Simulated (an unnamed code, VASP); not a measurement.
## GaAsH2 (GaAs wire along [110], 10 atoms a period, H-terminated): VASP beside the unnamed code

One calculation is typed for both programs; each brings its own data sets. How far apart do they land? The cell is taken from a series of runs on this material, whose earlier steps may have relaxed, scaled, displaced or heated it; both programs get it as it stands.

Method: plane waves, with VASP 6.6.1 beside it; PBE, in the unnamed code.

### 1. Set-up

The cell holds 20 atoms: 10 H, 5 Ga and 5 As. Its edges and angles: a = 15.795 Å, b = 15.479 Å, c = 4.184 Å, α = 90.0°, β = 90.0°, γ = 90.0°. Vacuum lies along a and b. The structure's axis is c.

### 2. The unnamed code: single point, PBE

The unnamed code runs on its default PAW (the set named soft_2) files.

With cell and atoms fixed, the geometry can't cause a difference; cores, projectors, grids and the points listed under the comparison can.

Contents of input.yaml:

```yaml
crystal:
  lattice:
    - [15.795, 0.0, 0.0]
    - [0.0, 15.479, 0.0]
    - [0.0, 0.0, 4.1837731436]
  atoms:
    - { symbol: H, position: [0.296295108, 0.348136636, 0.0] }
    - { symbol: Ga, position: [0.364939113, 0.420970045, 0.0] }
    - { symbol: As, position: [0.632133176, 0.316769586, 0.0] }
    - { symbol: H, position: [0.683397816, 0.23318601, 0.0] }
    - { symbol: Ga, position: [0.741410578, 0.434724451, 0.0] }
    - { symbol: H, position: [0.223539786, 0.570530934, 0.268301486] }
    - { symbol: H, position: [0.788344564, 0.440010104, 0.322658995] }
    - { symbol: As, position: [0.4491864, 0.690439206, 0.5] }
    - { symbol: As, position: [0.45154251, 0.429881753, 0.5] }
    - { symbol: H, position: [0.490806551, 0.214117429, 0.5] }
    - { symbol: H, position: [0.507984524, 0.768485176, 0.5] }
    - { symbol: Ga, position: [0.545714698, 0.298613795, 0.5] }
    - { symbol: Ga, position: [0.542685494, 0.559516746, 0.5] }
    - { symbol: H, position: [0.788344564, 0.440010104, 0.677341005] }
    - { symbol: H, position: [0.223539786, 0.570530934, 0.731698514] }
    - { symbol: As, position: [0.288288858, 0.566457475, 0.0] }
    - { symbol: H, position: [0.303328478, 0.78975474, 0.0] }
    - { symbol: Ga, position: [0.363202539, 0.709429454, 0.0] }
    - { symbol: As, position: [0.629558826, 0.554436014, 0.0] }
    - { symbol: H, position: [0.673445004, 0.642368615, 0.0] }
kpoints:
  mp_grid: { grid: [1, 1, 20] }
  band_path: { path: ["Γ", Z], npoints: 90 }
scf:
  occupations: { method: fermi_dirac, width: 0.05 }
hamiltonian:
  xc: pbe
output:
  dos: { e_range: [-5, 4] }
  write_potential: true
  write_density: true
  volumetric_format: npy
```

The run is started by

```sh
$ dft run input.yaml --threads 4 --pin off --max-ram 16384MiB --backend cpu --events-out ev --progress --plain --runs-dir out
```

Numbers of over 12 decimals in the logs are rounded to 6 here.

Log:

```text
Engine: dft, aarch64-unknown-linux-gnu
Pseudopotentials: kind: paw
Pseudopotential: H, paw, valence charge 1, recommended cutoff 420 eV (normal), H.paw
Pseudopotential: Ga, paw, valence charge 13, recommended cutoff 420 eV (normal), Ga.paw
Pseudopotential: As, paw, valence charge 15, recommended cutoff 420 eV (normal), As.paw
Functional definition: PBE
  parameter kappa = 0.804
  parameter beta = 0.066725
  exchange = pbe_x(kappa = kappa, mu = beta*pi^2/3)
  correlation = pbe_c(beta = beta)
Crystal: 20 atoms, lattice volume = 1022.894 Å³
Basis set: ecut = 420 eV, 19931 PW (Γ)
Bands: 95, of which v1, the nominal top of the filled ones, is band 75 counted from 1 (74 counted from 0)
Symmetry: 2 space group operations
Space group: Pm (ITA 6), of the structure as read, at distance tolerance 1.0e-4 Å
k-points: 11 of 20
Non-local potential: H, projectors of the file, l = 0: 2, l = 1: 1
Non-local potential: Ga, projectors of the file, l = 0: 2, l = 1: 2, l = 2: 3, l = 3: 1
Non-local potential: As, projectors of the file, l = 0: 2, l = 1: 2, l = 2: 3, l = 3: 1
PAW form: soft (Blöchl's): semilocal exchange-correlation on the pseudo side does not see the compensation charge
PAW one-centre angular grid: H, 110 points (default); XC on 64 Gauss nodes
PAW one-centre angular grid: Ga, 590 points (default); XC on 64 Gauss nodes
PAW one-centre angular grid: As, 590 points (default); XC on 64 Gauss nodes
Initial density: superposition of atomic densities (neutral atoms: chi_scale 0, normalization atom), corrected by the library's trained network
Initial wavefunctions: pseudopotential atomic-orbital guess
Functional: x = pbe(κ = 0.804, μ = 0.219515), c = pbe(β = 0.066725)
SCF iter   1: F=—  HF=-43354.293097 eV  |F-HF|=—  |Δ(HF+E_count)|=         —  Δρ=2.42e-3  dr2=3.23e-1  ethr=1.77e-3  ⟨swp⟩=6.8  Hψ=4324  notcnv=0  defer=25
preconditioner: auto → Resta (q_TF=auto, 1.981 Å⁻¹)  ε∞=1.7  [insulator: Δε(μ)=1.735 eV  Ē_g=13.805 eV  σ=0.050 eV  W_gap=1.00  n_scr=142 (ndim 8)  ℏωp=11.6 eV  f_vac=0.662  D(μ)=0.00/eV (n_scr^D=0)  ε∞_Penn≈1.7  vacuum switching on, ρ_ref=1.4e-2 e/Å³]
SCF iter   2: F=—  HF=-43354.218143 eV  |F-HF|=—  |Δ(HF+E_count)|=   7.50e-2  Δρ=1.25e-3  dr2=5.66e-2  ethr=2.16e-4  ⟨swp⟩=3.0  Hψ=1511  notcnv=0  defer=142
SCF iter   3: F=—  HF=-43354.210120 eV  |F-HF|=—  |Δ(HF+E_count)|=   8.02e-3  Δρ=5.44e-4  dr2=4.89e-3  ethr=3.77e-5  ⟨swp⟩=2.7  Hψ=1232  notcnv=0  defer=142
SCF iter   4: F=—  HF=-43354.211799 eV  |F-HF|=—  |Δ(HF+E_count)|=   1.68e-3  Δρ=2.09e-4  dr2=6.33e-4  ethr=3.26e-6  ⟨swp⟩=2.0  Hψ=1498  notcnv=0  defer=142
SCF iter   5: F=—  HF=-43354.212120 eV  |F-HF|=—  |Δ(HF+E_count)|=   3.20e-4  Δρ=6.80e-5  dr2=8.60e-5  ethr=4.22e-7  ⟨swp⟩=2.0  Hψ=1615  notcnv=0  defer=142
SCF iter   6: F=—  HF=-43354.212330 eV  |F-HF|=—  |Δ(HF+E_count)|=   2.10e-4  Δρ=2.47e-5  dr2=8.64e-6  ethr=5.73e-8  ⟨swp⟩=2.0  Hψ=1534  notcnv=0  defer=142
SCF iter   7: F=—  HF=-43354.212337 eV  |F-HF|=—  |Δ(HF+E_count)|=   6.95e-6  Δρ=9.91e-6  dr2=1.85e-6  ethr=5.76e-9  ⟨swp⟩=2.2  Hψ=1393  notcnv=0  defer=142
SCF iter   8: F=—  HF=-43354.212338 eV  |F-HF|=—  |Δ(HF+E_count)|=   1.34e-6  Δρ=3.37e-6  dr2=1.48e-7  ethr=1.23e-9  ⟨swp⟩=2.0  Hψ=1420  notcnv=0  defer=142
SCF iter   9: F=-43354.212338 eV  HF=-43354.212338 eV  |F-HF|=1.63e-8  |Δ(HF+E_count)|=   3.18e-7  Δρ=1.12e-6  dr2=1.58e-8  ethr=6.67e-11  ⟨swp⟩=14.3  Hψ=4403  notcnv=0
SCF 1 converged in 9 iterations: F = -43354.212338 eV  dr2 = 1.58e-8
  greatest PAW one-centre occupation: 0.999 electrons in one spin orbital (limit 2), on the As atom at site 15 (counted from 0), in its partial waves of l = 2
NSCF: frozen V_eff on 91 k-points
WARN: The output density's exchange-correlation potential varies sharply where the density is thin. Do not read a vacuum level from v_tot or v_xc, or from such a field of the output density. On a cell that repeats whose density bears no net charge and no dipole along the vacuum's axis use v_es (v_loc + v_h of the components); under efield.dipole_correction with no amplitude use v_es + v_field, which holds any externa [...]
SCF converged after 9 iterations
Free energy (F): -43354.212338 eV
Harris-Foulkes:  -43354.212338 eV  (|F-HF|=1.63e-8)
Internal energy: -43354.212336 eV  (E = F + TS)
E sigma→0 (E₀):  -43354.212337 eV
Entropy (-TS):   -0.000002 eV (-0.000 meV/atom)
Fermi energy:    -0.922063 eV
--- Per-component energies (eV) ---
  E_band       = -2993.592825
  E_kinetic    = 1220.010167
  E_local      = -73987.589953  (includes V_loc(G=0)·N_el)
  E_nonlocal   = -1214.549606
  E_hartree    = 36342.229626
  E_xc         = -824.802251
  E_vxc        = -793.107778  (∫ρ·V_xc dr)
  E_paw        = -19125.726239  (= ΣΔE_a)
  E_vpaw       = -902.793541  (= ΣTr[D̂ρ^β])
  E_aug_tail   = -0.012358  (compensation charges beyond the density's cutoff)
  E_ewald      = 14236.228278
  E_smearing   = -0.000002  (= −TS)
  E_closure    = -0.000000  (closes the sum)
  Σ components = -43354.212338   (vs F -43354.212338, Δ=0.00e0)
--- Band table (eV; the first three rows and the last of 11) ---
  k-point 0: bands = [... 71 lower, -2.9298, -2.8238, -2.6366, -1.4741, -0.3749, -0.1319, -0.0635, 0.1798, ... 16 higher]
  k-point 1: bands = [... 71 lower, -2.9327, -2.9015, -2.7350, -1.5883, -0.2149, 0.0201, 0.0803, 0.3215, ... 16 higher]
  k-point 2: bands = [... 71 lower, -3.0100, -2.9667, -2.9325, -1.8332, 0.1669, 0.3864, 0.4544, 0.6582, ... 16 higher]
  k-point 10: bands = [... 71 lower, -3.6339, -3.4442, -3.4104, -3.0249, 0.3440, 0.7402, 1.0603, 1.2723, ... 16 higher]
```

Run time: 3.6 min. Hardware: 4 threads of Arm Neoverse V1, shared host; peak memory 5 GiB.

### 3. VASP: single point, PBE

The same cell, functional, mesh and smearing now go to VASP, with its own data sets.

Lines of VASP's logs that name or quote its potential files are left out.

Contents of INCAR:

```
SYSTEM = GaAsH2
PREC = Accurate
ENCUT = 400
EDIFF = 1E-06
NELM = 120
ISMEAR = -1
SIGMA = 0.05
LREAL = .FALSE.
ALGO = Normal
GGA = PE
NBANDS = 70
LORBIT = 11
LWAVE = .FALSE.
LCHARG = .FALSE.
ISIF = 2
LASPH = .TRUE.
GGA_COMPAT = .FALSE.
EFERMI = MIDGAP
KPAR = 4
```

Contents of POSCAR:

```
GaAsH2
1.0
   15.7950000000      0.0000000000      0.0000000000
    0.0000000000     15.4790000000      0.0000000000
    0.0000000000      0.0000000000      4.1837731436
H Ga As
10 5 5
Direct
    0.2962951080      0.3481366360      0.0000000000
    0.6833978160      0.2331860100      0.0000000000
    0.2235397860      0.5705309340      0.2683014860
    0.7883445640      0.4400101040      0.3226589950
    0.4908065510      0.2141174290      0.5000000000
    0.5079845240      0.7684851760      0.5000000000
    0.7883445640      0.4400101040      0.6773410050
    0.2235397860      0.5705309340      0.7316985140
    0.3033284780      0.7897547400      0.0000000000
    0.6734450040      0.6423686150      0.0000000000
    0.3649391130      0.4209700450      0.0000000000
    0.7414105780      0.4347244510      0.0000000000
    0.5457146980      0.2986137950      0.5000000000
    0.5426854940      0.5595167460      0.5000000000
    0.3632025390      0.7094294540      0.0000000000
    0.6321331760      0.3167695860      0.0000000000
    0.4491864000      0.6904392060      0.5000000000
    0.4515425100      0.4298817530      0.5000000000
    0.2882888580      0.5664574750      0.0000000000
    0.6295588260      0.5544360140      0.0000000000
```

Contents of KPOINTS:

```
Automatic mesh
0
Gamma
1 1 20
0 0 0
```

Potentials, in the order of the species: H, Ga_d and As (PBE family, release 64).

The run is started by

```sh
$ mpirun -np 4 vasp_std
```

Log:

```text
[banner, memory and clock lines left out]
running    4 mpi-ranks, on    1 nodes
 distrk:  each k-point on    1 cores,    4 groups
 distr:  one band on    1 cores,    1 groups

 POSCAR found type information on POSCAR H GaAs
 POSCAR found :  3 types and      20 ions
|                                                                             |
|               ----> ADVICE to this user running VASP <----                  |
|                                                                             |
|     You have a (more or less) 'large supercell' and for larger cells it     |
|     might be more efficient to use real-space projection operators.         |
|     Therefore, try LREAL= Auto in the INCAR file.                           |
|     Mind: For very accurate calculation, you might also keep the            |
|     reciprocal projection scheme (i.e. LREAL=.FALSE.).                      |
|                                                                             |

 LDA part: xc-table for (Slater+PW92), standard interpolation
 POSCAR, INCAR and KPOINTS ok, starting setup
 FFT: planning ... GRIDC
 FFT: planning ... GRID_SOFT
 FFT: planning ... GRID
 WAVECAR not read
 entering main loop
       N       E                     dE             d eps       ncg     rms          rms(c)
DAV:   1     0.587813527336E+03    0.58781E+03   -0.35660E+04  1836   0.101E+03
DAV:   2     0.231552255207E+01   -0.58550E+03   -0.56112E+03  2070   0.256E+02
DAV:   3    -0.704173179168E+02   -0.72733E+02   -0.72190E+02  1772   0.976E+01
DAV:   4    -0.746927371647E+02   -0.42754E+01   -0.42619E+01  2176   0.268E+01
DAV:   5    -0.747693632940E+02   -0.76626E-01   -0.76593E-01  2114   0.345E+00    0.111E+01
DAV:   6    -0.722610693380E+02    0.25083E+01   -0.16045E+00  2248   0.122E+01    0.616E+00
DAV:   7    -0.713769613713E+02    0.88411E+00   -0.40012E+00  1816   0.764E+00    0.129E+00
DAV:   8    -0.713683912479E+02    0.85701E-02   -0.88170E-01  1936   0.552E+00    0.884E-01
DAV:   9    -0.713474876805E+02    0.20904E-01   -0.88270E-02  1954   0.180E+00    0.310E-01
DAV:  10    -0.713437519095E+02    0.37358E-02   -0.18315E-02  2112   0.632E-01    0.174E-01
DAV:  11    -0.713427893894E+02    0.96252E-03   -0.26079E-03  1952   0.321E-01    0.644E-02
DAV:  12    -0.713438151906E+02   -0.10258E-02   -0.20069E-03  1832   0.164E-01    0.641E-02
DAV:  13    -0.713464073672E+02   -0.25922E-02   -0.11208E-03  1760   0.124E-01    0.279E-02
DAV:  14    -0.713471735512E+02   -0.76618E-03   -0.24404E-04  1896   0.792E-02    0.175E-02
DAV:  15    -0.713479900966E+02   -0.81655E-03   -0.15026E-04  1806   0.375E-02    0.103E-02
DAV:  16    -0.713484639986E+02   -0.47390E-03   -0.49332E-05  1904   0.204E-02    0.580E-03
DAV:  17    -0.713489164154E+02   -0.45242E-03   -0.40368E-05  1564   0.153E-02    0.389E-03
DAV:  18    -0.713491330526E+02   -0.21664E-03   -0.16792E-05  1624   0.106E-02    0.217E-03
DAV:  19    -0.713492515074E+02   -0.11845E-03   -0.12077E-05  1586   0.817E-03    0.140E-03
DAV:  20    -0.713492687818E+02   -0.17274E-04   -0.13005E-06  1568   0.401E-03    0.820E-04
DAV:  21    -0.713492811542E+02   -0.12372E-04   -0.13082E-06  1316   0.250E-03    0.457E-04
DAV:  22    -0.713492827322E+02   -0.15780E-05   -0.15372E-07  1392   0.162E-03    0.293E-04
DAV:  23    -0.713492838812E+02   -0.11490E-05   -0.13596E-07  1164   0.138E-03    0.144E-04
DAV:  24    -0.713492841480E+02   -0.26677E-06   -0.49526E-08  1328   0.101E-03
   1 F= -.71349284E+02 E0= -.71349283E+02  d E =-.258343E-05
```

(Part 1 of 2 ends here.)

[Lines on the potential files, build, host, timing and source positions are cut from VASP's logs without a mark.]

[Logs are printed without paths, hosts, clocks, repeated set-up lines and the standing remarks that a program may print on its own settings, such as how far it seeks lower states.]

[Hosts, paths, dates, database ids (printed as entryN), source tags and the programs' standing remarks are cut or masked in the printed files.]

[VASP runs that did not converge can be left out without a line of their own.]
